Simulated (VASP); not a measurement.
Here is the system:

```
CELL_PARAMETERS angstrom
      4.58205     0.00000     0.00000
      0.00000     4.58205     0.00000
      0.00000     0.00000     6.48000
ATOMIC_POSITIONS crystal
  Cd 0.00000 0.00000 0.00000
  Cd 0.50000 0.50000 0.50000
  Te 0.50000 0.00000 0.25000
  Te 0.00000 0.50000 0.75000
```

The numbers are results of PBEsol GGA, VASP's PBE PAW potentials (set 64) (plane waves; VASP), not measurements. Settings: 400 eV cut-off, 5×5×3 Γ-centred mesh, Gaussian smearing of 0.050 eV, potentials Cd Te.

Unless said otherwise, spin-orbit coupling is left out, though it shifts the bands of the heavy elements here.

Task: Predict the energy per atom (σ→0), band gap (on the k-mesh).

Result: 
```
Item                               Value
------------------------  --------------
band gap (on the k-mesh)         0.66 eV
energy per atom (σ→0)     -2740 meV/atom
```

Only differences to runs with the same potentials and settings are physical.

The compound is CdTe in the zinc blende structure. A relaxation from this cell stopped at its first step, so the cell is the starting one.
